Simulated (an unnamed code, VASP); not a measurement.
# Cross-check of Mo2N between VASP and the unnamed code

One calculation is typed for both programs; each brings its own data sets. How far apart do they land? The cell is taken from a series of runs on this material, whose earlier steps may have relaxed, scaled, displaced or heated it; both programs get it as it stands.

Main program and level: unnamed code; plane waves, with VASP 6.6.1 beside it; PBE.

## (1) Starting point

The cell holds 3 atoms: 1 N and 2 Mo. Cell: a = 2.857 Å, b = 2.815 Å, c = 28.600 Å, α = 90.0°, β = 90.0°, γ = 120.5°. Vacuum lies along c.

Coordinates:

```
N Mo
1.0
     2.85717    0.00000    0.00000
    -1.42858    2.42586    0.00000
     0.00000    0.00000   28.60000
N Mo
1 2
Direct
  0.00000 0.00000 0.34965
  0.33639 0.67278 0.39712
  0.66361 0.32722 0.30218
```

## (2) VASP: zone-centre phonons, PBE

Second derivatives magnify differences that forces hide, and they need a tight electronic threshold.

Lines of VASP's logs that name or quote its potential files are left out.

Contents of INCAR:

```
SYSTEM = Mo2N
PREC = Accurate
ENCUT = 600
EDIFF = 1E-08
NELM = 120
ISMEAR = 1
SIGMA = 0.2
LREAL = .FALSE.
ALGO = Normal
GGA = PE
NBANDS = 22
LASPH = .TRUE.
LORBIT = 11
LWAVE = .FALSE.
LCHARG = .FALSE.
ISIF = 2
IBRION = 8
GGA_COMPAT = .FALSE.
NELMDL = -8
KPAR = 2
```

Contents of POSCAR:

```
Mo2N
1.0
    2.8571683510      0.0000000000      0.0000000000
   -1.4285841755      2.4258631126      0.0000000000
    0.0000000000      0.0000000000     28.6000000000
N Mo
1 2
Direct
    0.0000000000      0.0000000000      0.3496503497
    0.3363899300      0.6727798600      0.3971241927
    0.6636100700      0.3272201400      0.3021765067
```

Contents of KPOINTS:

```
Automatic mesh
0
Gamma
18 18 1
0 0 0
```

The projector-augmented-wave data sets are N and Mo_sv (PBE family, release 64).

Command:

```bash
mpirun -np 2 vasp_std
```

Numbers of over 12 decimals in the logs are rounded to 6 here.

Output:

```text
[banner, memory and clock lines left out]
running    2 mpi-ranks, on    1 nodes
 distrk:  each k-point on    1 cores,    2 groups
 distr:  one band on    1 cores,    1 groups

 POSCAR found type information on POSCAR N Mo
 POSCAR found :  2 types and       3 ions
 LDA part: xc-table for (Slater+PW92), standard interpolation
 POSCAR, INCAR and KPOINTS ok, starting setup
 FFT: planning ... GRIDC
 FFT: planning ... GRID_SOFT
 FFT: planning ... GRID
 WAVECAR not read
 entering main loop
       N       E                     dE             d eps       ncg     rms          rms(c)
DAV:   1     0.304560608716E+03    0.30456E+03   -0.19695E+04  5404   0.134E+03
DAV:   2    -0.127418406749E+02   -0.31730E+03   -0.30695E+03  5208   0.354E+02
DAV:   3    -0.311625031308E+02   -0.18421E+02   -0.17590E+02  5064   0.761E+01
DAV:   4    -0.318231315430E+02   -0.66063E+00   -0.63638E+00  5042   0.128E+01
DAV:   5    -0.318434747465E+02   -0.20343E-01   -0.20293E-01  5078   0.188E+00
DAV:   6    -0.318442625404E+02   -0.78779E-03   -0.78749E-03  5334   0.294E-01
DAV:   7    -0.318442731091E+02   -0.10569E-04   -0.10568E-04  5140   0.324E-02
DAV:   8    -0.318442733149E+02   -0.20582E-06   -0.20585E-06  5270   0.467E-03    0.293E+01
DAV:   9    -0.285415717733E+02    0.33027E+01   -0.22666E+01  4714   0.324E+01    0.840E+00
DAV:  10    -0.281850266017E+02    0.35655E+00   -0.36871E+00  4662   0.119E+01    0.667E+00
DAV:  11    -0.280347801099E+02    0.15025E+00   -0.76166E-01  4570   0.645E+00    0.534E-01
DAV:  12    -0.280324331685E+02    0.23469E-02   -0.37126E-02  4592   0.158E+00    0.247E-01
DAV:  13    -0.280317584635E+02    0.67471E-03   -0.21031E-03  5314   0.358E-01    0.828E-02
DAV:  14    -0.280315281826E+02    0.23028E-03   -0.32582E-04  4938   0.121E-01    0.392E-02
[...]
DAV:  22    -0.280316976087E+02   -0.98114E-05   -0.45034E-07  3770   0.185E-03    0.385E-04
DAV:  23    -0.280317032593E+02   -0.56505E-05   -0.22491E-07  3702   0.135E-03    0.241E-04
DAV:  24    -0.280317052900E+02   -0.20308E-05   -0.64808E-08  3586   0.634E-04    0.103E-04
DAV:  25    -0.280317062467E+02   -0.95669E-06   -0.32115E-08  3050   0.404E-04    0.465E-05
DAV:  26    -0.280317063517E+02   -0.10501E-06   -0.22410E-09  2842   0.175E-04    0.303E-05
DAV:  27    -0.280317063960E+02   -0.44235E-07   -0.43947E-10  2566   0.899E-05    0.892E-06
DAV:  28    -0.280317064118E+02   -0.15785E-07   -0.23232E-10  2602   0.565E-05    0.526E-06
DAV:  29    -0.280317064136E+02   -0.18781E-08    0.20794E-10  2236   0.236E-05
   1 F= -.28031706E+02 E0= -.28031001E+02  d E =-.211539E-02
 Linear response reoptimize wavefunctions to high precision
DAV:   1    -0.280317064147E+02   -0.10436E-08    0.24508E-10  2464   0.146E-05
DAV:   2    -0.280317064147E+02    0.36380E-11    0.25959E-10  2176   0.599E-06
 Linear response DOF=           6
 Linear response progress:
  Degree of freedom:   1/  6
       N       E                     dE             d eps       ncg     rms          rms(c)
RMM:   1    -0.239374538152E+00   -0.23937E+00    0.46568E-02  8533   0.236E+00
RMM:   2    -0.225605476345E+00    0.13769E-01   -0.19840E-02  6296   0.598E-01    0.276E-01
RMM:   3    -0.226814440510E+00   -0.12090E-02   -0.34349E-03  6859   0.211E-01    0.147E-01
RMM:   4    -0.228397677050E+00   -0.15832E-02   -0.74436E-04  6593   0.133E-01    0.274E-02
RMM:   5    -0.228427651377E+00   -0.29974E-04   -0.62881E-05  7575   0.351E-02    0.633E-03
RMM:   6    -0.228382513202E+00    0.45138E-04   -0.55576E-06  7374   0.840E-03    0.218E-03
RMM:   7    -0.228377798845E+00    0.47144E-05   -0.65320E-07  6976   0.280E-03    0.638E-04
RMM:   8    -0.228382015180E+00   -0.42163E-05   -0.16269E-07  7874   0.107E-03    0.280E-04
RMM:   9    -0.228385603768E+00   -0.35886E-05    0.63429E-08  7244   0.421E-04    0.731E-05
RMM:  10    -0.228384701471E+00    0.90230E-06   -0.51016E-08  7755   0.138E-04    0.174E-05
RMM:  11    -0.228384680988E+00    0.20482E-07   -0.61484E-08  7550   0.444E-05    0.608E-06
RMM:  12    -0.228384640248E+00    0.40740E-07   -0.14945E-08  7621   0.147E-05    0.313E-06
RMM:  13    -0.228384644212E+00   -0.39633E-08   -0.12458E-08  6711   0.717E-06    0.120E-06
 first order change of Fermi-energy   0.16768E-01
 force on displaced ion       1 direction 1 :  -2.627   0.000   0.000
 Linear response progress:
  Degree of freedom:   2/  6
[...]
RMM:  13    -0.228183480529E+00    0.18434E-07   -0.90523E-09  7367   0.204E-05    0.396E-06
RMM:  14    -0.228183480233E+00    0.29531E-09   -0.80949E-09  6797   0.995E-06    0.272E-06
 first order change of Fermi-energy  -0.93753E-02
 force on displaced ion       1 direction 2 :   0.000  -2.124  -0.288
 Linear response progress:
  Degree of freedom:   3/  6
       N       E                     dE             d eps       ncg     rms          rms(c)
RMM:   1    -0.286343104921E+00   -0.28634E+00    0.10320E-01  8713   0.251E+00
RMM:   2    -0.270419966786E+00    0.15923E-01   -0.18409E-02  6017   0.640E-01    0.717E-01
RMM:   3    -0.271390531984E+00   -0.97057E-03   -0.37457E-03  6396   0.251E-01    0.418E-01
RMM:   4    -0.278919565105E+00   -0.75290E-02   -0.54853E-03  6866   0.332E-01    0.433E-01
RMM:   5    -0.272949368348E+00    0.59702E-02   -0.32284E-03  6544   0.259E-01    0.463E-02
[...]
RMM:   6    -0.534666798551E+00    0.14267E-03   -0.18102E-04 13944   0.574E-02    0.702E-03
RMM:   7    -0.534789565421E+00   -0.12277E-03   -0.46753E-05 14902   0.249E-02    0.327E-03
RMM:   8    -0.534850064319E+00   -0.60499E-04   -0.32925E-05 15256   0.109E-02    0.151E-03
RMM:   9    -0.534887641460E+00   -0.37577E-04   -0.50105E-05 15263   0.615E-03    0.290E-04
RMM:  10    -0.534886313767E+00    0.13277E-05   -0.40557E-05 16197   0.331E-03    0.198E-04
RMM:  11    -0.534887755178E+00   -0.14414E-05   -0.27925E-05 15759   0.206E-03    0.125E-04
RMM:  12    -0.534888357400E+00   -0.60222E-06   -0.17996E-05 14678   0.143E-03    0.363E-05
RMM:  13    -0.534887493202E+00    0.86420E-06   -0.11608E-05 14830   0.916E-04    0.631E-05
RMM:  14    -0.534887663955E+00   -0.17075E-06   -0.79427E-06 16627   0.585E-04    0.817E-05
[...]
RMM:  21    -0.534889449054E+00    0.32767E-06   -0.10890E-07 14640   0.738E-05    0.457E-05
RMM:  22    -0.534889713541E+00   -0.26449E-06   -0.14301E-07 15465   0.519E-05    0.299E-05
RMM:  23    -0.534889750777E+00   -0.37236E-07   -0.77131E-08 17001   0.308E-05    0.253E-05
RMM:  24    -0.534889902542E+00   -0.15177E-06   -0.59958E-08 15127   0.287E-05    0.152E-05
RMM:  25    -0.534890048513E+00   -0.14597E-06   -0.26095E-08 15754   0.242E-05    0.714E-06
RMM:  26    -0.534890091986E+00   -0.43474E-07   -0.29731E-09 17058   0.145E-05    0.374E-06
RMM:  27    -0.534890161504E+00   -0.69518E-07   -0.83585E-09 15428   0.123E-05    0.376E-07
RMM:  28    -0.534890160484E+00    0.10199E-08   -0.10867E-09 15109   0.664E-06    0.144E-07
 first order change of Fermi-energy  -0.90147E-02
 force on displaced ion       2 direction 1 :  -3.098   0.010   0.036
 Linear response progress:
  Degree of freedom:   5/  6
       N       E                     dE             d eps       ncg     rms          rms(c)
RMM:   1    -0.734438670924E+00   -0.73444E+00    0.37596E+00  4206   0.207E+01
RMM:   2    -0.534234439662E+00    0.20020E+00   -0.30174E-01  5815   0.385E+00    0.207E-01
RMM:   3    -0.532359939253E+00    0.18745E-02   -0.12164E-02  7845   0.630E-01    0.114E-01
RMM:   4    -0.530739844025E+00    0.16201E-02   -0.20998E-03  8518   0.238E-01    0.427E-02
RMM:   5    -0.530537565388E+00    0.20228E-03   -0.29219E-04  9006   0.786E-02    0.187E-02
RMM:   6    -0.530577536704E+00   -0.39971E-04   -0.93893E-05  8073   0.344E-02    0.137E-02
RMM:   7    -0.530670158222E+00   -0.92622E-04   -0.31159E-05  7670   0.192E-02    0.330E-03
RMM:   8    -0.530717958471E+00   -0.47800E-04   -0.89594E-06  8094   0.956E-03    0.211E-03
RMM:   9    -0.530775804263E+00   -0.57846E-04   -0.12061E-05  7754   0.615E-03    0.685E-04
RMM:  10    -0.530764218692E+00    0.11586E-04   -0.69478E-06  7837   0.321E-03    0.220E-04
RMM:  11    -0.530765285788E+00   -0.10671E-05   -0.57763E-06  9069   0.166E-03    0.141E-04
RMM:  12    -0.530766466502E+00   -0.11807E-05   -0.27933E-06  8432   0.100E-03    0.976E-05
RMM:  13    -0.530768091044E+00   -0.16245E-05   -0.21553E-06  7920   0.732E-04    0.234E-05
RMM:  14    -0.530767886198E+00    0.20485E-06   -0.12874E-06  8676   0.428E-04    0.198E-05
RMM:  15    -0.530768254082E+00   -0.36788E-06   -0.85918E-07  8337   0.287E-04    0.134E-05
RMM:  16    -0.530768607185E+00   -0.35310E-06   -0.36723E-07  8471   0.199E-04    0.585E-06
RMM:  17    -0.530768646344E+00   -0.39159E-07   -0.34554E-07  9302   0.128E-04    0.571E-06
RMM:  18    -0.530768861792E+00   -0.21545E-06   -0.22801E-07  7879   0.968E-05    0.292E-06
RMM:  19    -0.530768827597E+00    0.34195E-07   -0.13717E-07  8838   0.606E-05    0.213E-06
RMM:  20    -0.530768858232E+00   -0.30635E-07   -0.76188E-08  8249   0.425E-05    0.172E-06
RMM:  21    -0.530768876284E+00   -0.18052E-07   -0.60427E-08  8575   0.295E-05    0.160E-06
RMM:  22    -0.530768903414E+00   -0.27130E-07   -0.37313E-08  7826   0.220E-05    0.586E-07
RMM:  23    -0.530768910897E+00   -0.74826E-08   -0.27508E-08  6942   0.148E-05    0.786E-07
 first order change of Fermi-energy  -0.34077E-01
 force on displaced ion       2 direction 2 :   0.000  -3.285  -0.119
 Linear response progress:
  Degree of freedom:   6/  6
       N       E                     dE             d eps       ncg     rms          rms(c)
RMM:   1    -0.102742905318E+01   -0.10274E+01    0.35745E+00  4247   0.206E+01
RMM:   2    -0.819930583841E+00    0.20750E+00   -0.33173E-01  5892   0.383E+00    0.566E-01
RMM:   3    -0.821228535908E+00   -0.12980E-02   -0.82438E-03  7582   0.529E-01    0.367E-01
RMM:   4    -0.832591164895E+00   -0.11363E-01   -0.12662E-02  7358   0.483E-01    0.646E-01
RMM:   5    -0.820375933934E+00    0.12215E-01   -0.49140E-03  6482   0.340E-01    0.310E-02
RMM:   6    -0.820370260571E+00    0.56734E-05   -0.45010E-04  7976   0.822E-02    0.931E-03
RMM:   7    -0.820382494071E+00   -0.12234E-04   -0.71446E-05  7951   0.272E-02    0.511E-03
RMM:   8    -0.820397099170E+00   -0.14605E-04   -0.27227E-05  8529   0.112E-02    0.257E-03
RMM:   9    -0.820400797483E+00   -0.36983E-05   -0.19519E-06  8368   0.584E-03    0.107E-03
RMM:  10    -0.820397617209E+00    0.31803E-05   -0.22423E-06  8026   0.285E-03    0.284E-04
RMM:  11    -0.820395338274E+00    0.22789E-05   -0.16308E-06  8124   0.154E-03    0.153E-04
RMM:  12    -0.820395313960E+00    0.24314E-07   -0.35210E-06  8096   0.983E-04    0.718E-05
RMM:  13    -0.820395421697E+00   -0.10774E-06   -0.21926E-06  8370   0.633E-04    0.428E-05
RMM:  14    -0.820395614691E+00   -0.19299E-06   -0.17619E-06  8216   0.436E-04    0.303E-05
RMM:  15    -0.820395703483E+00   -0.88792E-07   -0.90693E-07  8479   0.293E-04    0.128E-05
RMM:  16    -0.820395759881E+00   -0.56398E-07   -0.80369E-07  8209   0.202E-04    0.823E-06
RMM:  17    -0.820395819706E+00   -0.59825E-07   -0.53610E-07  8591   0.130E-04    0.705E-06
RMM:  18    -0.820395891258E+00   -0.71552E-07   -0.40170E-07  8150   0.974E-05    0.631E-06
RMM:  19    -0.820395965396E+00   -0.74138E-07   -0.23664E-07  7860   0.839E-05    0.258E-06
RMM:  20    -0.820395977386E+00   -0.11990E-07   -0.19280E-07  7694   0.489E-05    0.191E-06
RMM:  21    -0.820396003255E+00   -0.25869E-07   -0.11771E-07  7959   0.372E-05    0.106E-06
RMM:  22    -0.820396025850E+00   -0.22594E-07   -0.10129E-07  7734   0.282E-05    0.523E-07
RMM:  23    -0.820396031065E+00   -0.52153E-08   -0.53296E-08  6940   0.202E-05    0.644E-07
 first order change of Fermi-energy  -0.36338E+00
 force on displaced ion       2 direction 3 :  -0.000  -0.076 -10.340
 Linear response finished
```

OUTCAR, selected parts (step 2):

```text
ion  position               nearest neighbor table
   1  0.000  0.000  0.350-   2 2.12   3 2.12   3 2.12   2 2.12   2 2.12   3 2.12
   2  0.336  0.673  0.397-   1 2.12   1 2.12   1 2.12   3 3.15   3 3.18   3 3.18
   3  0.664  0.327  0.302-   1 2.12   1 2.12   1 2.12   2 3.15   2 3.18   2 3.18

  LATTYP: Found a base centered orthorhombic cell.
 ALAT       =     2.8571683510
 B/A-ratio  =     1.6980890270
 C/A-ratio  =    10.0099106831

 Subroutine GETGRP returns: Found  4 space group operations
 (whereof  2 operations were pure point group operations)

The static configuration has the point symmetry C_1h.
 The point group associated with its full space group is C_2h.

 Found     91 irreducible k-points:

   k-points           NKPTS =     91   k-points in BZ     NKDIM =     91   number of bands    NBANDS=     22

   dimension x,y,z NGX =    24 NGY =   24 NGZ =  240
   dimension x,y,z NGXF=    48 NGYF=   48 NGZF=  480

   ENCUT  =  600.0 eV  44.10 Ry    6.64 a.u.   5.71  5.62 57.12*2*pi/ulx,y,z

   NELECT =      33.0000    total number of electrons

 k-points in reciprocal lattice and weights: Automatic mesh
   0.00000000  0.00000000  0.00000000       0.003
   0.05555556  0.00000000  0.00000000       0.012
   0.11111111  0.00000000  0.00000000       0.012
   0.16666667  0.00000000  0.00000000       0.012
   0.22222222  0.00000000  0.00000000       0.012
   0.27777778  0.00000000  0.00000000       0.012
   0.33333333  0.00000000  0.00000000       0.012
   0.38888889  0.00000000  0.00000000       0.012
   0.44444444  0.00000000  0.00000000       0.012
[...]
0.11111111  0.44444444  0.00000000       0.006
   0.00000000  0.50000000  0.00000000       0.003

 average (electrostatic) potential at core
       1 -72.4298       2 -83.9460       3 -83.9460

  Total       -0.5172068     -0.1029665      0.0574034      0.0000000     -0.0003578      0.0000000
  in kB       -4.1802926     -0.8322201      0.4639591      0.0000000     -0.0028919      0.0000000
  external PRESSURE =      -1.5161845 kB  Pullay stress =       0.0000000 kB

  energy-cutoff  :      600.00
  volume of cell :      198.23
      direct lattice vectors                 reciprocal lattice vectors
     2.857168351  0.000000000  0.000000000     0.349996877  0.206112207  0.000000000
    -1.428584175  2.425863113  0.000000000     0.000000000  0.412224414  0.000000000
     0.000000000  0.000000000 28.600000000     0.000000000  0.000000000  0.034965035

 POSITION                                       TOTAL-FORCE (eV/Angst)
 -----------------------------------------------------------------------------------
      0.00000      0.00000     10.00000         0.000000      0.000000     -0.000000
      0.00000      1.63207     11.35775         0.000000     -0.000224      0.044274
      1.42858      0.79379      8.64225        -0.000000      0.000224     -0.044274
 -----------------------------------------------------------------------------------
    total drift:                               -0.000000     -0.000007     -0.000041

 Eigenvectors and eigenvalues of the dynamical matrix
 ----------------------------------------------------

   1 f  =   18.251914 THz   114.680158 2PiTHz  608.818321 cm-1    75.483817 meV
             X         Y         Z           dx          dy          dz
      0.000000  0.000000 10.000000    -0.000000    0.017680    0.965337
      0.000000  1.632072 11.357752    -0.000000   -0.003538   -0.184101
      1.428584  0.793791  8.642248     0.000000   -0.003538   -0.184101

   2 f  =    7.014662 THz    44.074420 2PiTHz  233.983931 cm-1    29.010297 meV
             X         Y         Z           dx          dy          dz
      0.000000  0.000000 10.000000    -0.965399    0.000000    0.000000
      0.000000  1.632072 11.357752     0.184397   -0.000000   -0.000000
      1.428584  0.793791  8.642248     0.184397   -0.000000    0.000000

   3 f  =    6.295373 THz    39.554995 2PiTHz  209.991037 cm-1    26.035559 meV
             X         Y         Z           dx          dy          dz
      0.000000  0.000000 10.000000     0.000000    0.965917   -0.016888
      0.000000  1.632072 11.357752    -0.000000   -0.182560    0.005614
      1.428584  0.793791  8.642248     0.000000   -0.182560    0.005614

   4 f  =    5.486362 THz    34.471827 2PiTHz  183.005326 cm-1    22.689758 meV
             X         Y         Z           dx          dy          dz
      0.000000  0.000000 10.000000     0.000000   -0.000000    0.000000
      0.000000  1.632072 11.357752    -0.000000   -0.006434   -0.707078
      1.428584  0.793791  8.642248     0.000000    0.006434    0.707078

   5 f  =    3.753149 THz    23.581728 2PiTHz  125.191561 cm-1    15.521768 meV
             X         Y         Z           dx          dy          dz
      0.000000  0.000000 10.000000    -0.000000    0.000000    0.000000
      0.000000  1.632072 11.357752     0.000000   -0.707078    0.006434
      1.428584  0.793791  8.642248    -0.000000    0.707078   -0.006434

   6 f  =    3.526426 THz    22.157188 2PiTHz  117.628909 cm-1    14.584119 meV
             X         Y         Z           dx          dy          dz
      0.000000  0.000000 10.000000     0.000000    0.000000    0.000000
      0.000000  1.632072 11.357752     0.707107    0.000000    0.000000
      1.428584  0.793791  8.642248    -0.707107   -0.000000    0.000000

   7 f/i=    0.000007 THz     0.000045 2PiTHz    0.000237 cm-1     0.000029 meV
             X         Y         Z           dx          dy          dz
      0.000000  0.000000 10.000000     0.260777    0.000000   -0.000000
      0.000000  1.632072 11.357752     0.682640    0.000000   -0.000000
      1.428584  0.793791  8.642248     0.682640    0.000000   -0.000000

   8 f/i=    0.007545 THz     0.047407 2PiTHz    0.251676 cm-1     0.031204 meV
             X         Y         Z           dx          dy          dz
      0.000000  0.000000 10.000000     0.000000   -0.207999    0.156719
      0.000000  1.632072 11.357752     0.000000   -0.544855    0.411364
      1.428584  0.793791  8.642248     0.000000   -0.544855    0.411364

   9 f/i=    0.026615 THz     0.167230 2PiTHz    0.887796 cm-1     0.110073 meV
             X         Y         Z           dx          dy          dz
      0.000000  0.000000 10.000000     0.000000    0.153063    0.208034
      0.000000  1.632072 11.357752     0.000000    0.412058    0.544844
      1.428584  0.793791  8.642248     0.000000    0.412058    0.544844

 ELASTIC MODULI CONTR FROM IONIC RELAXATION (kBar)
 Direction    XX          YY          ZZ          XY          YZ          ZX
 --------------------------------------------------------------------------------
 XX        -507.2393   -392.2703   -404.1315      0.0000     49.9904     -0.0000
 YY        -392.2703   -447.7480   -378.2153      0.0000    -53.9350     -0.0000
 ZZ        -404.1315   -378.2153   -351.8620      0.0000     -2.2930     -0.0000
 XY           0.0000      0.0000      0.0000    -50.5842     -0.0000     71.8274
 YZ          49.9904    -53.9350     -2.2930     -0.0000    -64.3068      0.0000
 ZX          -0.0000     -0.0000     -0.0000     71.8274      0.0000   -101.9920
 --------------------------------------------------------------------------------
```

This run has no spin polarisation, so a moment on Mo, if there is one, isn't seen. Its electron count is odd, so without a moment it is a metal by construction.

(Part 1 of 2 ends here.)

[Lines on the potential files, build, host, timing and source positions are cut from VASP's logs without a mark.]

[Logs are printed without paths, hosts, clocks, repeated set-up lines and the standing remarks that a program may print on its own settings, such as how far it seeks lower states.]

[Hosts, paths, dates, database ids (printed as entryN), source tags and the programs' standing remarks are cut or masked in the printed files.]

[VASP runs that did not converge can be left out without a line of their own.]
